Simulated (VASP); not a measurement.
Method: PBE GGA, VASP's PBE PAW potentials (set 64) (plane waves; VASP).

VASP input:

File KPOINTS:
```
K-points
0
G
 10 10 3
0 0 0
```

POSCAR:
```
Pm
1.0
  3.5942010000   0.0000000000   0.0000000000
 -1.7971010000   3.1126690000   0.0000000000
  0.0000000000   0.0000000000  11.5359900000
Pm
4
Direct
  0.0000000000   0.0000000000   0.0000000000
  0.0000000000   0.0000000000   0.5000000000
  0.3333330000   0.6666670000   0.2500000000
  0.6666670000   0.3333330000   0.7500000000
```

**INCAR**
```
PREC = Accurate
ISIF = 2   # forces and stress, cell fixed
SYSTEM = Pm
LASPH = .TRUE.   # aspherical one-centre terms
SIGMA = 0.05
LWAVE = .FALSE.
LCHARG = .FALSE.
NELM = 100   # most electronic steps
ALGO = Normal
LREAL = .FALSE.
GGA = PE   # PBE
LORBIT = 11
ISMEAR = -1
EDIFF = 1E-6
ENCUT = 300   # plane-wave cut-off (eV)
ISPIN = 2
LMAXMIX = 6
```

POTCAR, in this order: Pm (PBE.64 set). Program: vasp_std. The INCAR's line for the spin-polarised start is left out here.

What VASP printed:

OSZICAR:
```
...
DAV:  12    -0.318999231703E+02    0.10727E+01   -0.11717E+01  8128   0.167E+01    0.557E+01
DAV:  13    -0.297592288235E+02    0.21407E+01   -0.21136E+01  9144   0.145E+01    0.197E+01
DAV:  14    -0.307801057755E+02   -0.10209E+01   -0.44412E+00  9060   0.783E+00    0.247E+01
DAV:  15    -0.303925430836E+02    0.38756E+00   -0.12514E+00  8776   0.539E+00    0.193E+01
DAV:  16    -0.302066064644E+02    0.18594E+00   -0.12407E+00  8848   0.424E+00    0.903E+00
DAV:  17    -0.302157859912E+02   -0.91795E-02   -0.29208E-01  8792   0.202E+00    0.902E+00
DAV:  18    -0.301839083583E+02    0.31878E-01   -0.11566E-01  8968   0.967E-01    0.900E+00
DAV:  19    -0.301024510465E+02    0.81457E-01   -0.18244E-01  9048   0.154E+00    0.729E+00
DAV:  20    -0.301208063952E+02   -0.18355E-01   -0.44145E-01  8824   0.254E+00    0.943E+00
DAV:  21    -0.301324904846E+02   -0.11684E-01   -0.18610E-01  9160   0.139E+00    0.760E+00
DAV:  22    -0.301577846013E+02   -0.25294E-01   -0.60080E-02  8252   0.699E-01    0.765E+00
DAV:  23    -0.301529664833E+02    0.48181E-02   -0.24647E-01  8520   0.194E+00    0.742E+00
DAV:  24    -0.302885169235E+02   -0.13555E+00   -0.74148E-01  8624   0.311E+00    0.106E+01
DAV:  25    -0.303118102488E+02   -0.23293E-01   -0.32830E-01  9064   0.232E+00    0.752E+00
DAV:  26    -0.303133100679E+02   -0.14998E-02   -0.40482E-01  9040   0.287E+00    0.305E+00
DAV:  27    -0.303820349153E+02   -0.68725E-01   -0.23314E-01  9164   0.255E+00    0.550E+00
DAV:  28    -0.303927692663E+02   -0.10734E-01   -0.76693E-02  9248   0.864E-01    0.596E+00
DAV:  29    -0.304520374762E+02   -0.59268E-01   -0.29879E-01  8556   0.224E+00    0.135E+01
DAV:  30    -0.304674299975E+02   -0.15393E-01   -0.10246E-01  9228   0.105E+00    0.145E+01
DAV:  31    -0.303986706011E+02    0.68759E-01   -0.90104E-02  8864   0.110E+00    0.138E+01
DAV:  32    -0.303782641402E+02    0.20406E-01   -0.60006E-02  8936   0.796E-01    0.126E+01
DAV:  33    -0.303956533934E+02   -0.17389E-01   -0.12296E-01  8496   0.121E+00    0.142E+01
DAV:  34    -0.303304524312E+02    0.65201E-01   -0.16522E-01  8764   0.136E+00    0.105E+01
DAV:  35    -0.303133123591E+02    0.17140E-01   -0.89115E-02  8592   0.101E+00    0.703E+00
DAV:  36    -0.303000201144E+02    0.13292E-01   -0.65731E-02  8768   0.120E+00    0.618E+00
DAV:  37    -0.302888686693E+02    0.11151E-01   -0.10177E-01  8572   0.101E+00    0.341E+00
DAV:  38    -0.303205171563E+02   -0.31648E-01   -0.42943E-02  8808   0.922E-01    0.206E+00
DAV:  39    -0.303188543154E+02    0.16628E-02   -0.25965E-02  9296   0.469E-01    0.124E+00
DAV:  40    -0.303121489490E+02    0.67054E-02   -0.30077E-02  8548   0.612E-01    0.200E+00
DAV:  41    -0.303112144506E+02    0.93450E-03   -0.32910E-02  8880   0.536E-01    0.211E+00
DAV:  42    -0.303135337282E+02   -0.23193E-02   -0.15138E-02  8400   0.404E-01    0.181E+00
DAV:  43    -0.303128138718E+02    0.71986E-03   -0.98451E-03  8392   0.378E-01    0.184E+00
DAV:  44    -0.303066745115E+02    0.61394E-02   -0.34719E-02  8304   0.535E-01    0.712E-01
DAV:  45    -0.303088637080E+02   -0.21892E-02   -0.19511E-02  8240   0.531E-01    0.692E-01
DAV:  46    -0.303108966650E+02   -0.20330E-02   -0.10031E-02  8912   0.265E-01    0.811E-01
DAV:  47    -0.303121794077E+02   -0.12827E-02   -0.12419E-02  8752   0.304E-01    0.806E-01
DAV:  48    -0.303143054809E+02   -0.21261E-02   -0.62812E-03  8008   0.178E-01    0.832E-01
DAV:  49    -0.303155601284E+02   -0.12546E-02   -0.48180E-03  8648   0.124E-01    0.800E-01
DAV:  50    -0.303138677276E+02    0.16924E-02   -0.61461E-03  9048   0.239E-01    0.736E-01
DAV:  51    -0.303100872400E+02    0.37805E-02   -0.12771E-02  8832   0.432E-01    0.541E-01
DAV:  52    -0.303109996012E+02   -0.91236E-03   -0.83546E-03  8440   0.278E-01    0.600E-01
DAV:  53    -0.303123775958E+02   -0.13780E-02   -0.60060E-03  8904   0.194E-01    0.493E-01
DAV:  54    -0.303133322878E+02   -0.95469E-03   -0.44887E-03  8944   0.141E-01    0.339E-01
DAV:  55    -0.303144437548E+02   -0.11115E-02   -0.41900E-03  8936   0.157E-01    0.181E-01
DAV:  56    -0.303145427412E+02   -0.98986E-04   -0.69310E-03  9176   0.276E-01    0.374E-01
DAV:  57    -0.303138908161E+02    0.65193E-03   -0.54124E-03  7976   0.228E-01    0.305E-01
DAV:  58    -0.303145283811E+02   -0.63757E-03   -0.34231E-03  9352   0.108E-01    0.234E-01
DAV:  59    -0.303149181770E+02   -0.38980E-03   -0.25791E-03  8160   0.834E-02    0.216E-01
DAV:  60    -0.303151490984E+02   -0.23092E-03   -0.19208E-03  8272   0.751E-02    0.238E-01
DAV:  61    -0.303145861485E+02    0.56295E-03   -0.34059E-03  8512   0.207E-01    0.104E-01
DAV:  62    -0.303150537562E+02   -0.46761E-03   -0.16632E-03  8740   0.125E-01    0.711E-02
DAV:  63    -0.303153414656E+02   -0.28771E-03   -0.95938E-04  8668   0.682E-02    0.723E-02
DAV:  64    -0.303154128746E+02   -0.71409E-04   -0.80682E-04  8512   0.633E-02    0.497E-02
DAV:  65    -0.303154352873E+02   -0.22413E-04   -0.75707E-04  7800   0.575E-02    0.438E-02
DAV:  66    -0.303155508263E+02   -0.11554E-03   -0.53790E-04  7432   0.497E-02    0.323E-02
DAV:  67    -0.303156031730E+02   -0.52347E-04   -0.45144E-04  7064   0.391E-02    0.274E-02
DAV:  68    -0.303156338383E+02   -0.30665E-04   -0.36492E-04  6784   0.356E-02    0.160E-02
DAV:  69    -0.303156621966E+02   -0.28358E-04   -0.29131E-04  5328   0.228E-02    0.135E-02
DAV:  70    -0.303156863125E+02   -0.24116E-04   -0.26068E-04  4672   0.177E-02    0.150E-02
DAV:  71    -0.303157087590E+02   -0.22446E-04   -0.23875E-04  4640   0.158E-02    0.149E-02
DAV:  72    -0.303157243283E+02   -0.15569E-04   -0.26037E-04  5344   0.199E-02    0.185E-02
DAV:  73    -0.303157434512E+02   -0.19123E-04   -0.25061E-04  5776   0.216E-02    0.210E-02
DAV:  74    -0.303157706421E+02   -0.27191E-04   -0.23993E-04  5240   0.178E-02    0.193E-02
DAV:  75    -0.303157956297E+02   -0.24988E-04   -0.21239E-04  5200   0.171E-02    0.154E-02
DAV:  76    -0.303158135424E+02   -0.17913E-04   -0.21106E-04  6200   0.237E-02    0.141E-02
DAV:  77    -0.303158346130E+02   -0.21071E-04   -0.18435E-04  5672   0.171E-02    0.122E-02
DAV:  78    -0.303158516890E+02   -0.17076E-04   -0.16148E-04  5552   0.158E-02    0.116E-02
DAV:  79    -0.303158666184E+02   -0.14929E-04   -0.15099E-04  5776   0.194E-02    0.964E-03
DAV:  80    -0.303158806601E+02   -0.14042E-04   -0.11658E-04  5580   0.150E-02    0.678E-03
DAV:  81    -0.303158910812E+02   -0.10421E-04   -0.95840E-05  4024   0.105E-02    0.687E-03
DAV:  82    -0.303159004641E+02   -0.93829E-05   -0.10028E-04  3540   0.866E-03    0.706E-03
DAV:  83    -0.303159146602E+02   -0.14196E-04   -0.13495E-04  3752   0.129E-02    0.971E-03
DAV:  84    -0.303159254992E+02   -0.10839E-04   -0.12303E-04  3288   0.689E-03    0.102E-02
DAV:  85    -0.303159325652E+02   -0.70660E-05   -0.76136E-05  3180   0.532E-03    0.103E-02
DAV:  86    -0.303159429048E+02   -0.10340E-04   -0.10126E-04  3232   0.756E-03    0.111E-02
DAV:  87    -0.303159493476E+02   -0.64428E-05   -0.72758E-05  3164   0.606E-03    0.112E-02
DAV:  88    -0.303159566321E+02   -0.72845E-05   -0.78212E-05  3144   0.412E-03    0.129E-02
DAV:  89    -0.303159636410E+02   -0.70089E-05   -0.84436E-05  3124   0.702E-03    0.132E-02
DAV:  90    -0.303159689651E+02   -0.53241E-05   -0.56242E-05  3124   0.397E-03    0.135E-02
DAV:  91    -0.303159744217E+02   -0.54566E-05   -0.56336E-05  3124   0.645E-03    0.152E-02
DAV:  92    -0.303159785251E+02   -0.41034E-05   -0.48025E-05  3136   0.421E-03    0.157E-02
DAV:  93    -0.303159814391E+02   -0.29141E-05   -0.33037E-05  3124   0.341E-03    0.159E-02
DAV:  94    -0.303159841394E+02   -0.27002E-05   -0.29976E-05  3120   0.296E-03    0.162E-02
DAV:  95    -0.303159874000E+02   -0.32606E-05   -0.36332E-05  3100   0.291E-03    0.174E-02
DAV:  96    -0.303159900711E+02   -0.26712E-05   -0.35185E-05  3100   0.280E-03    0.178E-02
DAV:  97    -0.303159924195E+02   -0.23484E-05   -0.31368E-05  3460   0.728E-03    0.193E-02
DAV:  98    -0.303159954071E+02   -0.29876E-05   -0.30641E-05  4188   0.455E-03    0.200E-02
DAV:  99    -0.303159968527E+02   -0.14456E-05   -0.18916E-05  3100   0.332E-03    0.198E-02
DAV: 100    -0.303159981796E+02   -0.13269E-05   -0.17681E-05  3072   0.353E-03
   1 F= -.30315998E+02 E0= -.30186366E+02  d E =-.259264E+00  mag=    20.9841
```

**OUTCAR**
```
------------------------ aborting loop EDIFF was not reached (unconverged)  ----------------------------
  FORCE on cell =-STRESS in cart. coord.  units (eV):
  Direction    XX          YY          ZZ          XY          YZ          ZX
  --------------------------------------------------------------------------------------
  Total        0.5748333      0.5748332      0.4941751     -0.0000001      0.0000000     -0.0000000
  in kB        7.1361231      7.1361214      6.1348128     -0.0000011      0.0000000     -0.0000000
  external PRESSURE =       6.8023524 kB  Pullay stress =       0.0000000 kB
  volume of cell :      129.06
      direct lattice vectors                 reciprocal lattice vectors
     3.594201000  0.000000000  0.000000000     0.278225953  0.160633893  0.000000000
    -1.797101000  3.112669000  0.000000000     0.000000000  0.321267697  0.000000000
     0.000000000  0.000000000 11.535990000     0.000000000  0.000000000  0.086685235
 POSITION                                       TOTAL-FORCE (eV/Angst)
 -----------------------------------------------------------------------------------
      0.00000      0.00000      0.00000        -0.000000      0.000000      0.000000
      0.00000      0.00000      5.76799        -0.000000      0.000000      0.000000
     -0.00000      2.07511      2.88400        -0.000000      0.000000     -0.000000
      1.79710      1.03756      8.65199         0.000000      0.000000      0.000000
 -----------------------------------------------------------------------------------
    total drift:                                0.000000     -0.000000      0.000000
  FREE ENERGIE OF THE ION-ELECTRON SYSTEM (eV)
  ---------------------------------------------------
  free  energy   TOTEN  =       -30.3159981796 eV

  energy  without entropy=      -30.0567345908  energy(sigma->0) =      -30.18636639

 total charge

# of ion       s       p       d       f       tot
--------------------------------------------------
    1        2.045   5.521   0.529   4.392  12.487
    2        2.045   5.521   0.529   4.392  12.487
    3        2.046   5.522   0.529   4.380  12.477
    4        2.046   5.522   0.529   4.380  12.477
--------------------------------------------------
tot          8.182  22.085   2.117  17.545  49.928

 magnetization (x)

# of ion       s       p       d       f       tot
--------------------------------------------------
    1       -0.003   0.009   0.215   4.375   4.596
    2       -0.003   0.009   0.215   4.375   4.596
    3       -0.004   0.013   0.203   4.363   4.575
    4       -0.004   0.013   0.203   4.363   4.575
--------------------------------------------------
tot         -0.015   0.044   0.835  17.477  18.341
```
(Selected blocks of OUTCAR.)

File stdout:
```
...
 -----------------------------------------------------------------------------
|                                                                             |
|           W    W    AA    RRRRR   N    N  II  N    N   GGGG   !!!           |
|           W    W   A  A   R    R  NN   N  II  NN   N  G    G  !!!           |
|           W    W  A    A  R    R  N N  N  II  N N  N  G       !!!           |
|           W WW W  AAAAAA  RRRRR   N  N N  II  N  N N  G  GGG   !            |
|           WW  WW  A    A  R   R   N   NN  II  N   NN  G    G                |
|           W    W  A    A  R    R  N    N  II  N    N   GGGG   !!!           |
|                                                                             |
|     The electronic self-consistency was not achieved in the given           |
|     number of steps (NELM). The forces and other quantities evaluated       |
|     might not be reliable so examine the results carefully. If you find     |
|     spurious results, we suggest increasing NELM, if you were close to      |
|     convergence or switching to a different ALGO or adjusting the           |
|     density mixing parameters otherwise.                                    |
|                                                                             |
 -----------------------------------------------------------------------------

 -----------------------------------------------------------------------------
|                                                                             |
|           W    W    AA    RRRRR   N    N  II  N    N   GGGG   !!!           |
|           W    W   A  A   R    R  NN   N  II  NN   N  G    G  !!!           |
|           W    W  A    A  R    R  N N  N  II  N N  N  G       !!!           |
|           W WW W  AAAAAA  RRRRR   N  N N  II  N  N N  G  GGG   !            |
|           WW  WW  A    A  R   R   N   NN  II  N   NN  G    G                |
|           W    W  A    A  R    R  N    N  II  N    N   GGGG   !!!           |
|                                                                             |
|     Your highest band is occupied at some k-points! Unless you are          |
|     performing a calculation for an insulator or semiconductor, without     |
|     unoccupied bands, you have included TOO FEW BANDS!! Please increase     |
|     the parameter NBANDS in file INCAR to ensure that the highest band      |
|     is unoccupied at all k-points. It is always recommended to include      |
|     a few unoccupied bands to accelerate the convergence of                 |
|     molecular-dynamics runs (even for insulators or semiconductors),        |
|     since the presence of unoccupied bands improves wavefunction            |
|     prediction and helps to suppress 'band-crossings'.                      |
|                                                                             |
 -----------------------------------------------------------------------------

   1 F= -.30315998E+02 E0= -.30186366E+02  d E =-.259264E+00  mag=    20.9841
```

Convergence was not reached.

At this cut-off the stress carries a Pulay error, which pulls relaxed volumes low. The run has a spin-polarised start.

The structure comes from a computed database's Pm entry; how it stands against other phases isn't given here. The cell was not relaxed at this level. VASP warned that the highest band is occupied, so more bands are needed.
